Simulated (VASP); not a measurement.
Output of a VASP run:

OSZICAR:
```
       N       E                     dE             d eps       ncg     rms          rms(c)
DAV:   1     0.175986148008E+03    0.17599E+03   -0.10370E+04  3786   0.147E+03
DAV:   2    -0.152300494141E+02   -0.19122E+03   -0.18456E+03  4495   0.529E+02
DAV:   3    -0.256308723207E+02   -0.10401E+02   -0.10121E+02  5259   0.106E+02
DAV:   4    -0.262521301940E+02   -0.62126E+00   -0.61872E+00  5652   0.244E+01
DAV:   5    -0.262788708550E+02   -0.26741E-01   -0.26715E-01  5628   0.417E+00    0.131E+01
DAV:   6    -0.230399368653E+02    0.32389E+01   -0.15734E+01  6133   0.398E+01    0.475E+00
DAV:   7    -0.228703530290E+02    0.16958E+00   -0.80470E-01  5890   0.990E+00    0.291E+00
DAV:   8    -0.228470731918E+02    0.23280E-01   -0.16741E-01  5170   0.429E+00    0.798E-01
DAV:   9    -0.228439368638E+02    0.31363E-02   -0.29758E-02  4996   0.171E+00    0.444E-01
DAV:  10    -0.228437676701E+02    0.16919E-03   -0.23326E-03  6299   0.521E-01    0.149E-01
DAV:  11    -0.228436982600E+02    0.69410E-04   -0.48874E-04  4996   0.215E-01    0.326E-02
DAV:  12    -0.228436971951E+02    0.10649E-05   -0.32645E-05  4695   0.626E-02    0.955E-03
DAV:  13    -0.228436969313E+02    0.26378E-06   -0.37142E-06  6091   0.227E-02    0.575E-03
DAV:  14    -0.228436970734E+02   -0.14215E-06   -0.19866E-07  3072   0.624E-03    0.189E-03
DAV:  15    -0.228436969171E+02    0.15631E-06   -0.75083E-08  2515   0.486E-03    0.311E-04
DAV:  16    -0.228436969119E+02    0.51925E-08   -0.11627E-08  2310   0.174E-03
   1 F= -.22843697E+02 E0= -.22843697E+02  d E =0.000000E+00
```

File OUTCAR:
```
------------------------ aborting loop because EDIFF is reached ----------------------------------------
  FORCE on cell =-STRESS in cart. coord.  units (eV):
  Direction    XX          YY          ZZ          XY          YZ          ZX
  --------------------------------------------------------------------------------------
  Total        0.0081432      0.0081432      0.0081432      0.0000000      0.0000000      0.0000000
  in kB        0.6317088      0.6317088      0.6317088      0.0000000      0.0000000      0.0000000
  external PRESSURE =       0.6317088 kB  Pullay stress =       0.0000000 kB
  volume of cell :       20.65
      direct lattice vectors                 reciprocal lattice vectors
     0.000000000  2.177643842  2.177643842    -0.229605958  0.229605958  0.229605958
     2.177643842  0.000000000  2.177643842     0.229605958 -0.229605958  0.229605958
     2.177643842  2.177643842  0.000000000     0.229605958  0.229605958 -0.229605958
  FREE ENERGIE OF THE ION-ELECTRON SYSTEM (eV)
  ---------------------------------------------------
  free  energy   TOTEN  =       -22.8436969119 eV

  energy  without entropy=      -22.8436969119  energy(sigma->0) =      -22.84369691

 total charge

# of ion       s       p       d       tot
------------------------------------------
    1        2.157   6.067   2.494  10.718
    2        1.228   2.509   0.000   3.737
--------------------------------------------------
tot          3.385   8.576   2.494  14.455
```
(Selected blocks of OUTCAR.)

File POSCAR:
```
NbN
1
    0.0000000000     2.1776438423     2.1776438423
    2.1776438423     0.0000000000     2.1776438423
    2.1776438423     2.1776438423     0.0000000000
Nb N
1 1
Direct
  0.0000000000   0.0000000000   0.0000000000
  0.5000000000   0.5000000000   0.5000000000
```

Q: Reconstruct the remaining input files.

A: Several could match; the one computed here: the input of the run itself, LDA (Ceperley-Alder, Perdew-Zunger), plane waves, VASP's LDA PAW potentials (set 64).

**KPOINTS**
```
Automatic mesh
0
Gamma
16 16 16
0 0 0
```

**INCAR**
```
SYSTEM = NbN
PREC = Accurate; ENCUT = 520; LREAL = .FALSE.
LASPH = .TRUE.
EDIFF = 1E-7; NELM = 100; ALGO = Normal
LMAXMIX = 4
ISMEAR = -5
ISIF = 2
LWAVE = .FALSE.; LCHARG = .TRUE.; LORBIT = 11
NEDOS = 601
```

POTCAR, in this order: Nb_sv N (LDA.64 set). Program: vasp_std.

For a metal the tetrahedron method with Blöchl corrections gives inexact stress and forces.

The compound is NbN in the rock salt structure, the cubic δ form, which competes with hexagonal ones. It was relaxed first. VASP warned that the highest band is occupied, so more bands are needed.
